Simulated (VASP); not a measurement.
Level of theory: PBE GGA, VASP's PBE PAW potentials (set 64) (plane waves; VASP).

VASP input:

**INCAR**
```
SYSTEM = Ga32As31
PREC = Normal
ENCUT = 400
EDIFF = 1E-5
NELM = 100
ALGO = Fast
LREAL = Auto
LASPH = .TRUE.
ISMEAR = 0
SIGMA = 0.05
GGA = PE
LMAXMIX = 4
LWAVE = .FALSE.
LCHARG = .FALSE.
NELMIN = 4
ISYM = 0
NELECT = 249.0
ISPIN = 2
NUPDOWN = 3
MAGMOM = 63*0.0476
LORBIT = 10
IBRION = 2
ISIF = 2
NSW = 60
EDIFFG = -0.03
```

File KPOINTS:
```
Automatic mesh
0
Gamma
1 1 1
0 0 0
```

### POSCAR
```
Ga32As31
1
   11.5222104212    -0.0000000000    -0.0000000000
   -0.0000000000    11.5222104212     0.0000000000
    0.0000000000     0.0000000000    11.5222104212
Ga As
32 31
Direct
  0.5000000000   0.0000000000   0.0000000000
  0.7500000000   0.2500000000   0.0000000000
  0.7500000000   0.0000000000   0.2500000000
  0.0000000000   0.0000000000   0.0000000000
  0.2500000000   0.2500000000   0.0000000000
  0.5000000000   0.5000000000   0.0000000000
  0.7500000000   0.7500000000   0.0000000000
  0.2500000000   0.0000000000   0.2500000000
  0.4978500000   0.2461890000   0.2537800000
  0.7504130000   0.5041350000   0.2535160000
  0.5000000000   0.0000000000   0.5000000000
  0.7539450000   0.2542710000   0.4982430000
  0.7500000000   0.0000000000   0.7500000000
  0.0000000000   0.5000000000   0.0000000000
  0.2500000000   0.7500000000   0.0000000000
  0.0000000000   0.2500000000   0.2500000000
  0.2500000000   0.5000000000   0.2500000000
  0.5000000000   0.7500000000   0.2500000000
  0.0000000000   0.0000000000   0.5000000000
  0.2500000000   0.2500000000   0.5000000000
  0.5010740000   0.5041450000   0.5014650000
  0.7500000000   0.7500000000   0.5000000000
  0.2500000000   0.0000000000   0.7500000000
  0.5000000000   0.2500000000   0.7500000000
  0.7500000000   0.5000000000   0.7500000000
  0.0000000000   0.7500000000   0.2500000000
  0.0000000000   0.5000000000   0.5000000000
  0.2500000000   0.7500000000   0.5000000000
  0.0000000000   0.2500000000   0.7500000000
  0.2500000000   0.5000000000   0.7500000000
  0.5000000000   0.7500000000   0.7500000000
  0.0000000000   0.7500000000   0.7500000000
  0.6250000000   0.1250000000   0.1250000000
  0.8750000000   0.3750000000   0.1250000000
  0.8750000000   0.1250000000   0.3750000000
  0.1250000000   0.1250000000   0.1250000000
  0.3750000000   0.3750000000   0.1250000000
  0.6250000000   0.6250000000   0.1250000000
  0.8750000000   0.8750000000   0.1250000000
  0.3750000000   0.1250000000   0.3750000000
  0.8750000000   0.6250000000   0.3750000000
  0.6250000000   0.1250000000   0.6250000000
  0.8750000000   0.3750000000   0.6250000000
  0.8750000000   0.1250000000   0.8750000000
  0.1250000000   0.6250000000   0.1250000000
  0.3750000000   0.8750000000   0.1250000000
  0.1250000000   0.3750000000   0.3750000000
  0.3750000000   0.6250000000   0.3750000000
  0.6250000000   0.8750000000   0.3750000000
  0.1250000000   0.1250000000   0.6250000000
  0.3750000000   0.3750000000   0.6250000000
  0.6250000000   0.6250000000   0.6250000000
  0.8750000000   0.8750000000   0.6250000000
  0.3750000000   0.1250000000   0.8750000000
  0.6250000000   0.3750000000   0.8750000000
  0.8750000000   0.6250000000   0.8750000000
  0.1250000000   0.8750000000   0.3750000000
  0.1250000000   0.6250000000   0.6250000000
  0.3750000000   0.8750000000   0.6250000000
  0.1250000000   0.3750000000   0.8750000000
  0.3750000000   0.6250000000   0.8750000000
  0.6250000000   0.8750000000   0.8750000000
  0.1250000000   0.8750000000   0.8750000000
```

POTCAR, in this order: Ga As (PBE.64 set). Program: vasp_gam.

The cell is charged, with a uniform compensating background. NUPDOWN holds the moment at 3 μB. This is a forced high-spin state, not the ground state: its highest filled spin-up level lies above the lowest empty spin-down level. The supercell is sampled at Γ alone, which is coarse: total energies, pressure and levels can be off, energies of defects by several tenths of an eV.

**Question.** What does the run give for the energy per atom (σ→0)?

**Answer.** 
```yaml
energy per atom (σ→0): -4.081 eV/atom
```

**OSZICAR**
```
...
RMM:   4    -0.257095928323E+03    0.12936E-06   -0.58310E-06   364   0.460E-03
  10 F= -.25709593E+03 E0= -.25707670E+03  d E =-.381196E-02  mag=     3.0000
       N       E                     dE             d eps       ncg     rms          rms(c)
DAV:   1    -0.257096612113E+03   -0.68366E-03   -0.29468E-02   638   0.324E-01    0.605E-02
RMM:   2    -0.257096768269E+03   -0.15616E-03   -0.18383E-03   628   0.794E-02    0.207E-02
RMM:   3    -0.257096797184E+03   -0.28915E-04   -0.27441E-04   660   0.316E-02    0.125E-02
RMM:   4    -0.257096799573E+03   -0.23895E-05   -0.37350E-05   453   0.121E-02
  11 F= -.25709680E+03 E0= -.25707757E+03  d E =-.871250E-03  mag=     3.0000
```

The cell is a supercell with a defect, built from GaAs (zinc blende): vac_As, charge +2.
